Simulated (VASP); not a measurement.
# TaCd3 (I4/mmm) in VASP: notebook, part 2 of 2

VASP 6.6.1. The steps go on from the part before.

## 4. Relaxation of cell and atoms, PBE

INCAR

```
SYSTEM = TaCd3
PREC     = Accurate       ! precision mode
ENCUT    = 600            ! plane-wave cutoff, eV
EDIFF    = 1E-7           ! SCF threshold, eV
ISMEAR   = 0              ! smearing method
SIGMA    = 0.1            ! smearing width, eV
LREAL    = .FALSE.        ! projectors in reciprocal space
LASPH    = .TRUE.         ! aspherical terms in the spheres
NELM     = 100            ! most SCF steps
ALGO     = Normal         ! electronic algorithm
ISIF     = 3              ! what is computed and relaxed
LWAVE    = .FALSE.        ! write WAVECAR
LCHARG   = .FALSE.        ! write CHGCAR
GGA      = PE             ! functional
IBRION   = 2              ! ionic algorithm
NSW      = 90             ! ionic steps
EDIFFG   = -0.04          ! ionic threshold
```

KPOINTS

```
regular mesh
0
G
  6 6 6
  0 0 0
```

POSCAR

```
TaCd3
1.0
   -2.1486126146      2.1486126146      4.7994983079
    2.1486126146     -2.1486126146      4.7994983079
    2.1486126146      2.1486126146     -4.7994983079
Ta Cd
1 3
Direct
    0.0000000000      0.0000000000      0.0000000000
    0.5000000000      0.5000000000      0.0000000000
    0.2500000000      0.7500000000      0.5000000000
    0.7500000000      0.2500000000      0.5000000000
```

Potentials or basis: VASP PAW PBE potentials, release 64 (Ta_pv, Cd).

Launch:

```
> cat potpaw_PBE.64/Ta_pv/POTCAR potpaw_PBE.64/Cd/POTCAR > POTCAR
> mpirun -np 1 vasp_std > vasp.out
```

OUTCAR:

```text
SYSTEM = TaCd3
   PREC = Accurate
   ENCUT = 600
   EDIFF = 1E-7
   ISMEAR = 0
   LREAL = .FALSE.
   LASPH = .TRUE.
   NELM = 100
   ISIF = 3
   GGA = PE
   IBRION = 2
   NSW = 90
   EDIFFG = -0.04

 ion  position               nearest neighbor table
   1  0.000  0.000  0.000-   2 3.04   2 3.04   2 3.04   2 3.04   4 3.22   3 3.22   4 3.22   3 3.22
                             4 3.22   4 3.22   3 3.22   3 3.22
   2  0.500  0.500  0.000-   1 3.04   1 3.04   1 3.04   1 3.04   4 3.22   3 3.22   4 3.22   4 3.22
                             3 3.22   3 3.22   4 3.22   3 3.22
   3  0.250  0.750  0.500-   4 3.04   4 3.04   4 3.04   4 3.04   2 3.22   1 3.22   2 3.22   2 3.22
                             1 3.22   1 3.22   2 3.22   1 3.22
   4  0.750  0.250  0.500-   3 3.04   3 3.04   3 3.04   3 3.04   2 3.22   1 3.22   2 3.22   1 3.22
                             2 3.22   2 3.22   1 3.22   1 3.22

  LATTYP: Found a body centered tetragonal cell.
 ALAT       =     4.2972252292
 C/A-ratio  =     2.2337662337

  Lattice vectors:

 A1 = (  -2.1486126146,   2.1486126146,   4.7994983079)
 A2 = (   2.1486126146,  -2.1486126146,   4.7994983079)
 A3 = (   2.1486126146,   2.1486126146,  -4.7994983079)

Analysis of symmetry for initial positions (statically):
=====================================================================
 Subroutine PRICEL returns:
 Original cell was already a primitive cell.

 Routine SETGRP: Setting up the symmetry group for a
 body centered tetragonal supercell.

 Subroutine GETGRP returns: Found 16 space group operations
 (whereof 16 operations were pure point group operations)
 out of a pool of 16 trial point group operations.

The static configuration has the point symmetry D_4h.

Analysis of symmetry for dynamics (positions and initial velocities):
=====================================================================
 Subroutine PRICEL returns:
[... 151 lines left out ...]
   NGX = 23   NGY = 23   NGZ = 23

--------------------------------------- Ionic step        1  -------------------------------------------

 number of electron      47.0000006 magnetization

 Free energy of the ion-electron system (eV)
  ---------------------------------------------------
  ext. energy  EPLUGINS =         0.00000000
  ---------------------------------------------------
  free energy    TOTEN  =       -11.90192032 eV

  energy without entropy =      -11.87093710  energy(sigma->0) =      -11.88642871

------------------------ aborting loop because EDIFF is reached ----------------------------------------

  FORCE on cell =-STRESS in cart. coord.  units (eV):
  Direction    XX          YY          ZZ          XY          YZ          ZX
  --------------------------------------------------------------------------------------
  -------------------------------------------------------------------------------------
  Total       -2.7788915     -2.7788915     -3.4826534      0.0000000      0.0000000      0.0000000
  in kB      -50.2354270    -50.2354270    -62.9576864      0.0000000      0.0000000      0.0000000
  external PRESSURE =     -54.4761801 kB  Pullay stress =       0.0000000 kB
[... 95 lines left out ...]
  FREE ENERGIE OF THE ION-ELECTRON SYSTEM (eV)
  ---------------------------------------------------
  free  energy   TOTEN  =       -12.0218522027 eV

  energy  without entropy=      -11.9938523530  energy(sigma->0) =      -12.00785228

[... ionic steps 4 to 7 ...]

--------------------------------------- Ionic step        8  -------------------------------------------

 number of electron      47.0000001 magnetization

------------------------ aborting loop because EDIFF is reached ----------------------------------------
[... 71 lines left out ...]
--------------------------------------- Ionic step       10  -------------------------------------------

 number of electron      47.0000002 magnetization

 Free energy of the ion-electron system (eV)
  ---------------------------------------------------
  ext. energy  EPLUGINS =         0.00000000
  ---------------------------------------------------
  free energy    TOTEN  =       -12.06184544 eV

  energy without entropy =      -12.04020405  energy(sigma->0) =      -12.05102474

 E-fermi :   3.4648     XC(G=0): -11.5208

 val. band max:        3.4621585162   @ k =   0.3333   0.1667  -0.0000
 cond. band min:       3.4672105425   @ k =   0.5000   0.3333  -0.0000
 fundamental gap:      0.0050520263
 Fermi energy:         3.4647635047

 k-point     1 :       0.0000    0.0000    0.0000
  band No.  band energies     occupation
      1     -31.4181      2.00000
      2     -31.4165      2.00000
      3     -31.4165      2.00000
      4      -5.9398      2.00000
      5      -5.8154      2.00000
      6      -5.7119      2.00000
[... 733 lines left out ...]
     27       6.3495      0.00000
     28       7.1942      0.00000

 [... further k-points ...]
[... 5 lines left out ...]
  --------------------------------------------------------------------------------------
  -------------------------------------------------------------------------------------
  Total       -0.0026432     -0.0026432      0.0141831      0.0000000      0.0000000      0.0000000
  in kB       -0.0517983     -0.0517983      0.2779446      0.0000000      0.0000000      0.0000000
  external PRESSURE =       0.0581160 kB  Pullay stress =       0.0000000 kB
[... 19 lines left out ...]
  FREE ENERGIE OF THE ION-ELECTRON SYSTEM (eV)
  ---------------------------------------------------
  free  energy   TOTEN  =       -12.0618454369 eV

  energy  without entropy=      -12.0402040531  energy(sigma->0) =      -12.05102474

 reached required accuracy - stopping structural energy minimisation
```

OSZICAR:

```text
N       E                     dE             d eps       ncg     rms          rms(c)
DAV:   1     0.422827677810E+03    0.42283E+03   -0.26852E+04  1680   0.185E+03
[... 107 lines left out ...]
DAV:   3    -0.120622507903E+02    0.28328E-02   -0.94747E-03  1964   0.835E-01    0.372E-01
DAV:   4    -0.120618599285E+02    0.39086E-03   -0.89132E-04  1764   0.247E-01    0.400E-02
DAV:   5    -0.120618419441E+02    0.17984E-04   -0.13331E-04  1852   0.101E-01    0.177E-02
DAV:   6    -0.120618427714E+02   -0.82730E-06   -0.61424E-06  1800   0.180E-02    0.121E-02
DAV:   7    -0.120618451770E+02   -0.24056E-05   -0.16614E-06  1940   0.910E-03    0.216E-03
DAV:   8    -0.120618455148E+02   -0.33785E-06   -0.99169E-08  1132   0.220E-03    0.818E-04
DAV:   9    -0.120618454369E+02    0.77965E-07   -0.73601E-09   856   0.698E-04
  10 F= -.12061845E+02 E0= -.12051025E+02  d E =-.497019E-03
```

Run time: 9.1 min. Hardware: 1 thread of Intel Xeon Platinum 8488C (Sapphire Rapids), shared host; peak memory 0.4 GiB.

What came out:

| Quantity | Value |
| --- | --- |
| Free energy | -12.0618 eV |
| Relaxed volume | 20.44 Å³/atom |
| Relaxed cell | a = 5.367 Å, b = 5.367 Å, c = 5.367 Å, α = 132.77°, β = 132.77°, γ = 69.01° |
| Space group after relaxing (to 0.05 Å) | I4/mmm (No. 139) |
| Energy gained by relaxing | 40.0 meV/atom |
| Ionic steps | 10 |
| Pressure after relaxing | 0.0 GPa |
| Band gap on the k mesh | none (metal or under the smearing width) |

The path:
```
step  energy change (eV)  largest force (eV/Å)  pressure (GPa)  volume (Å³)
   1              0.0000                0.0000           -5.45        88.63
   2             -0.0904                0.0000            3.59        79.31
   3             -0.1199                0.0000            0.12        82.18
   4             -0.1304                0.0000            0.11        82.05
   5             -0.1564                0.0000            0.25        81.62
   6             -0.1290                0.0000            1.37        80.47
   7             -0.1592                0.0000            0.47        81.33
   8             -0.1594                0.0000            0.43        81.38
   9             -0.1580                0.0000           -0.79        82.49
  10             -0.1599                0.0000            0.01        81.76
```

Final structure:
```yaml
crystal:
  lattice:
    - [-2.14974, 2.14974, 4.42274]
    - [2.14974, -2.14974, 4.42274]
    - [2.14974, 2.14974, -4.42274]
  atoms:
    - { symbol: Ta, position: [0.00000, 0.00000, 0.00000] }
    - { symbol: Cd, position: [0.50000, 0.50000, 0.00000] }
    - { symbol: Cd, position: [0.25000, 0.75000, 0.50000] }
    - { symbol: Cd, position: [0.75000, 0.25000, 0.50000] }
```

Levels at points of the mesh, in eV from the Fermi level:
```
           k point  band 20  band 21  band 22  band 23  band 24  band 25  band 26  band 27
(0.00, 0.00, 0.00)    -1.13    -0.81    -0.70    -0.70    -0.32     1.29     2.77     3.56
(0.50, 0.00, 0.00)    -5.39    -2.50    -0.77    -0.62     0.09     0.49     1.09     3.53
(0.50, 0.50, 0.00)    -3.36    -2.62    -1.91    -1.48    -1.04    -0.39     1.44     1.47
(0.50, 0.50, 0.50)    -6.26    -1.03     0.08     0.08     0.25     0.89     0.89     1.23
```

Spin-orbit coupling is left out, which matters for the levels of Ta.

## 5. The runs side by side

| task | cell | cutoff (eV) | gap on the mesh (eV) | pressure (GPa) |
| --- | --- | --- | --- | --- |
| single point | I4/mmm, 22.16 Å³/atom | 520 | none | -5.4 |
| single point | I4/mmm, 20.35 Å³/atom | 520 | none | 0.4 |
| relaxation of cell and atoms | relaxed | 600 | none | 0.0 |

Alike in all rows: level PBE; potentials or basis VASP PAW PBE potentials, release 64 (Ta_pv, Cd); no spin polarisation; k mesh 6 × 6 × 6; smearing gaussian 0.1 eV.

Total energies depend on the potentials used, so only differences within one code and one set of settings carry meaning.
